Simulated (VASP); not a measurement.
# CdSnAs2 (P3m1) in VASP: a series of runs, part 2 of 3

VASP 6.6.1.

### Step 3. Single point, r2SCAN (strain +2.5%)

Input file POSCAR:

```
CdSnAs2
1.0
    4.4383494143      0.0000000000      0.0000000000
   -2.2191747071      3.8437233436      0.0000000000
    0.0000000000      0.0000000000      7.2527491025
Cd Sn As
1 1 2
Direct
    0.3333333333      0.6666666667     -0.0298579078
    0.6666666667      0.3333333333      0.5246082361
    0.3333333333      0.6666666667      0.3713253523
    0.6666666667      0.3333333333      0.8839243193
```

Input file INCAR.step1:

```
SYSTEM = CdSnAs2
PREC     = Accurate       ! precision mode
ENCUT    = 520            ! plane-wave cutoff, eV
ISMEAR   = -1             ! smearing method
SIGMA    = 0.02           ! smearing width, eV
LREAL    = .False.        ! projectors in reciprocal space
LASPH    = .True.         ! aspherical terms in the spheres
NELM     = 100            ! most SCF steps
NBANDS   = 26             ! bands
GGA      = PE             ! functional
ALGO     = Normal         ! electronic algorithm
EDIFF    = 1E-4           ! SCF threshold, eV
LWAVE    = .True.         ! write WAVECAR
LCHARG   = .False.        ! write CHGCAR
```

Input file INCAR.step2:

```
SYSTEM = CdSnAs2
PREC     = Accurate       ! precision mode
ENCUT    = 520            ! plane-wave cutoff, eV
EDIFF    = 1E-7           ! SCF threshold, eV
ISMEAR   = -1             ! smearing method
SIGMA    = 0.02           ! smearing width, eV
LREAL    = .False.        ! projectors in reciprocal space
LASPH    = .True.         ! aspherical terms in the spheres
NELM     = 100            ! most SCF steps
ALGO     = Normal         ! electronic algorithm
ISIF     = 2              ! what is computed and relaxed
LWAVE    = .False.        ! write WAVECAR
LCHARG   = .False.        ! write CHGCAR
METAGGA  = R2SCAN         ! meta-GGA
LMIXTAU  = .True.       
NBANDS   = 26             ! bands
ISTART   = 1
```

Input file KPOINTS:

```
regular mesh
0
Gamma
  12 12 4
  0 0 0
```

Potentials or basis: VASP PAW PBE potentials, release 64 (Cd, Sn_d, As).

Launch:

```bash
cat potpaw_PBE.64/Cd/POTCAR potpaw_PBE.64/Sn_d/POTCAR potpaw_PBE.64/As/POTCAR > POTCAR
cp INCAR.step1 INCAR
mpirun -np 1 vasp_std > vasp.out
cp INCAR.step2 INCAR
mpirun -np 1 vasp_std > vasp.out
```

OUTCAR:

```text
SYSTEM = CdSnAs2
   PREC = Accurate
   ENCUT = 520
   EDIFF = 1E-7
   ISMEAR = -1
   LREAL = .False.
   LASPH = .True.
   NELM = 100
   ISIF = 2
   METAGGA = R2SCAN
   ISTART = 1

 ion  position               nearest neighbor table
   1  0.333  0.667  0.970-   4 2.64   4 2.64   4 2.64   3 2.91
   2  0.667  0.333  0.525-   4 2.61   3 2.79   3 2.79   3 2.79
   3  0.333  0.667  0.371-   2 2.79   2 2.79   2 2.79   1 2.91
   4  0.667  0.333  0.884-   2 2.61   1 2.64   1 2.64   1 2.64

  LATTYP: Found a hexagonal cell.
 ALAT       =     4.4383494143
 C/A-ratio  =     1.6341095361

  Lattice vectors:

 A1 = (   4.4383494143,   0.0000000000,   0.0000000000)
 A2 = (  -2.2191747071,   3.8437233436,   0.0000000000)
 A3 = (   0.0000000000,   0.0000000000,   7.2527491025)

Analysis of symmetry for initial positions (statically):
=====================================================================
 Subroutine PRICEL returns:
 Original cell was already a primitive cell.

 Routine SETGRP: Setting up the symmetry group for a
 hexagonal supercell.

 Subroutine GETGRP returns: Found  6 space group operations
 (whereof  6 operations were pure point group operations)
 out of a pool of 24 trial point group operations.

The static configuration has the point symmetry C_3v.

Analysis of symmetry for dynamics (positions and initial velocities):
=====================================================================
 Subroutine PRICEL returns:
 Original cell was already a primitive cell.

 Routine SETGRP: Setting up the symmetry group for a
 hexagonal supercell.

 Subroutine GETGRP returns: Found  6 space group operations
 (whereof  6 operations were pure point group operations)
 out of a pool of 24 trial point group operations.

The dynamic configuration has the point symmetry C_3v.

 Subroutine INISYM returns: Found  6 space group operations
 (whereof  6 operations are pure point group operations),
 and found     1 'primitive' translations
[... 116 lines left out ...]
   IALGO  =     38    algorithm
   IMIX   =      4    mixing-type and parameters
     AMIX     =   0.40;   BMIX     =  1.00
     AMIX_MAG =   1.60;   BMIX_MAG =  1.00
  volume/ion in A,a.u.               =      30.93       208.74
  Fermi-wavevector in a.u.,A,eV,Ry     =   1.084801  2.049977 16.011256  1.176794
  Thomas-Fermi vector in A             =   2.220900
   LORBIT       =      0    0 simple, 1 ext, 2 COOP (PROOUT), +10 PAW based schemes
   METAGGA = R2SCAN    functional components
   LHFCALC =     F    Hartree Fock is set to
   AEXX    =    0.0000 exact exchange contribution
   IVDW    =     0    specifies the selected vdW correction
   LEPSILON=     F    determine dielectric tensor
   LRPA    =     F    only Hartree local field effects (RPA)
 non-spin polarized calculation
  energy-cutoff  :      520.00
  volume of cell :      123.73
 maximum number of plane-waves:      3357
 NGX is ok and might be reduce to    36
   NGX = 17   NGY = 17   NGZ = 27

 number of electron      36.0000001 magnetization

 Free energy of the ion-electron system (eV)
  ---------------------------------------------------
  ext. energy  EPLUGINS =         0.00000000
  ---------------------------------------------------
  free energy    TOTEN  =       -74.63580630 eV

  energy without entropy =      -74.63486420  energy(sigma->0) =      -74.63533525

 E-fermi :   2.6270     XC(G=0):  -9.1684

 val. band max:        2.6194236670   @ k =   0.0000   0.0833   0.2500
 cond. band min:       2.6772730308   @ k =   0.0000   0.0000   0.2500
 fundamental gap:      0.0578493637
 Fermi energy:         2.6270304899

 k-point     1 :       0.0000    0.0000    0.0000
  band No.  band energies     occupation
      1     -20.0291      2.00000
      2     -20.0291      2.00000
      3     -20.0095      2.00000
      4     -19.9706      2.00000
      5     -19.9706      2.00000
      6      -9.8043      2.00000
[... 685 lines left out ...]
     25       8.9690      0.00000
     26       9.2015      0.00000

 [... further k-points ...]

------------------------ aborting loop because EDIFF is reached ----------------------------------------

  FORCE on cell =-STRESS in cart. coord.  units (eV):
  Direction    XX          YY          ZZ          XY          YZ          ZX
  --------------------------------------------------------------------------------------
  -------------------------------------------------------------------------------------
  Total       -2.5005176     -2.5005176     -2.1625541     -0.0000000     -0.0000000      0.0000000
  in kB      -32.3790604    -32.3790604    -28.0027899     -0.0000000     -0.0000000      0.0000000
  external PRESSURE =     -30.9203036 kB  Pullay stress =       0.0000000 kB

 VOLUME and BASIS-vectors are now :
 -----------------------------------------------------------------------------
  energy-cutoff  :      520.00
  volume of cell :      123.73
      direct lattice vectors                 reciprocal lattice vectors
     4.438349414  0.000000000  0.000000000     0.225308985  0.130082203  0.000000000
    -2.219174707  3.843723344  0.000000000     0.000000000  0.260164406  0.000000000
     0.000000000  0.000000000  7.252749103     0.000000000  0.000000000  0.137878753

 POSITION                                       TOTAL-FORCE (eV/Angst)
 -----------------------------------------------------------------------------------
     -0.00000      2.56248      7.03620         0.000000     -0.000000      0.003762
      2.21917      1.28124      3.80485         0.000000      0.000000      0.028345
     -0.00000      2.56248      2.69313        -0.000000      0.000000     -0.041831
      2.21917      1.28124      6.41088        -0.000000      0.000000      0.009724
 -----------------------------------------------------------------------------------
    total drift:                               -0.000003      0.000002     -0.001031

  FREE ENERGIE OF THE ION-ELECTRON SYSTEM (eV)
  ---------------------------------------------------
  free  energy   TOTEN  =       -74.6358063040 eV

  energy  without entropy=      -74.6348642003  energy(sigma->0) =      -74.63533525
```

OUTCAR.step1:

```text
SYSTEM = CdSnAs2
   PREC = Accurate
   ENCUT = 520
   ISMEAR = -1
   LREAL = .False.
   LASPH = .True.
[... 925 lines left out ...]
      2.21917      1.28124      3.80485         0.000000      0.000000     -0.103793
     -0.00000      2.56248      2.69313        -0.000000      0.000000     -0.116878
      2.21917      1.28124      6.41088         0.000000     -0.000000      0.176674
 -----------------------------------------------------------------------------------
    total drift:                               -0.000000      0.000000     -0.001423

  FREE ENERGIE OF THE ION-ELECTRON SYSTEM (eV)
  ---------------------------------------------------
  free  energy   TOTEN  =       -14.1680194960 eV

  energy  without entropy=      -14.1668917551  energy(sigma->0) =      -14.16745563
```

Run time: 7.8 min. Hardware: 1 thread of Intel Xeon 6975P-C (Granite Rapids), shared host; peak memory 0.44 GiB.

Results:

| Item | Value |
| --- | --- |
| Free energy | -74.6358 eV |
| Pressure | -3.1 GPa |
| Largest force | 0.042 eV/Å |
| Band gap on the k mesh | zero (bands 18 and 19 overlap by 0.21 eV) |

Forces in eV/Å, atoms in the order of the input:
```
Cd   0.000  0.000  0.004
Sn   0.000  0.000  0.028
As   0.000  0.000 -0.042
As   0.000  0.000  0.010
```

Caveat: the cell differs from its parent crystal (strain +2.5%); the cell stands under tension; semilocal functionals underestimate gaps, and a narrow one can read as zero; the PAW data sets were made with another functional, which shifts forces and pressure a little; spin-orbit coupling is left out, which moves the levels of the heavy elements.

### Step 4. Single point, r2SCAN (epitaxial xy strain -3.0%)

Input file POSCAR:

```
CdSnAs2
1.0
    4.2001940798      0.0000000000      0.0000000000
   -2.1000970399      3.6374747740      0.0000000000
    0.0000000000      0.0000000000      7.2038163099
Cd Sn As
1 1 2
Direct
    0.3333333333      0.6666666667     -0.0157821768
    0.6666666667      0.3333333333      0.5235432615
    0.3333333333      0.6666666667      0.3653043562
    0.6666666667      0.3333333333      0.8769345591
```

Input file INCAR.step1:

```
SYSTEM = CdSnAs2
PREC     = Accurate       ! precision mode
ENCUT    = 520            ! plane-wave cutoff, eV
ISMEAR   = -1             ! smearing method
SIGMA    = 0.02           ! smearing width, eV
LREAL    = .FALSE.        ! projectors in reciprocal space
LASPH    = .TRUE.         ! aspherical terms in the spheres
NELM     = 100            ! most SCF steps
NBANDS   = 26             ! bands
GGA      = PE             ! functional
ALGO     = Normal         ! electronic algorithm
EDIFF    = 1E-4           ! SCF threshold, eV
LWAVE    = .TRUE.         ! write WAVECAR
LCHARG   = .FALSE.        ! write CHGCAR
```

Input file INCAR.step2:

```
SYSTEM = CdSnAs2
PREC     = Accurate       ! precision mode
ENCUT    = 520            ! plane-wave cutoff, eV
EDIFF    = 1E-6           ! SCF threshold, eV
ISMEAR   = -1             ! smearing method
SIGMA    = 0.02           ! smearing width, eV
LREAL    = .FALSE.        ! projectors in reciprocal space
LASPH    = .TRUE.         ! aspherical terms in the spheres
NELM     = 100            ! most SCF steps
ALGO     = Normal         ! electronic algorithm
ISIF     = 2              ! what is computed and relaxed
LWAVE    = .FALSE.        ! write WAVECAR
LCHARG   = .FALSE.        ! write CHGCAR
METAGGA  = R2SCAN         ! meta-GGA
LMIXTAU  = .TRUE.       
NBANDS   = 26             ! bands
ISTART   = 1
```

Input file KPOINTS:

```
regular mesh
0
G
  12 12 4
  0 0 0
```

Launch:

```bash
cat potpaw_PBE.64/Cd/POTCAR potpaw_PBE.64/Sn_d/POTCAR potpaw_PBE.64/As/POTCAR > POTCAR
cp INCAR.step1 INCAR
mpirun -np 1 vasp_std > vasp.out
cp INCAR.step2 INCAR
mpirun -np 1 vasp_std > vasp.out
```

Run time: 5 min. Hardware: 1 thread of Intel Xeon 6975P-C (Granite Rapids), shared host; peak memory 0.38 GiB.

It converged, with:

```yaml
Free_energy: -74.6463 eV
Pressure: 2.5 GPa
Largest_force: 0.105 eV/Å
Band_gap_on_the_k_mesh: zero (bands 18 and 19 overlap by 0.24 eV)
```

Forces in eV/Å, atoms in the order of the input:
```
Cd   0.000  0.000 -0.003
Sn   0.000  0.000  0.105
As   0.000  0.000 -0.088
As   0.000  0.000 -0.014
```

Stress tensor (GPa, compression positive):
```
3.77 0.00 0.00
0.00 3.77 0.00
0.00 0.00 0.11
```

Levels at points of the mesh, in eV from the Fermi level:
```csv
k point,band 16,band 17,band 18,band 19,band 20,band 21
"(0.00, 0.00, 0.00)",-1.33,-0.94,0.18,0.18,1.45,2.56
"(0.50, 0.00, 0.00)",-3.47,-2.90,-1.05,0.37,2.40,3.19
"(0.00, 0.00, 0.50)",-2.05,-0.09,-0.05,-0.05,2.75,2.75
"(0.50, 0.00, 0.50)",-3.28,-2.41,-1.39,0.20,0.93,2.91
```

Caveat: the cell differs from its parent crystal (epitaxial xy strain -3.0%); semilocal functionals underestimate gaps, and a narrow one can read as zero; the PAW data sets were made with another functional, which shifts forces and pressure a little; spin-orbit coupling is left out, which moves the levels of the heavy elements.

(Part 2 of 3 ends here.)

The gap in the log of VASP goes by the Fermi energy; the results here count the filled bands.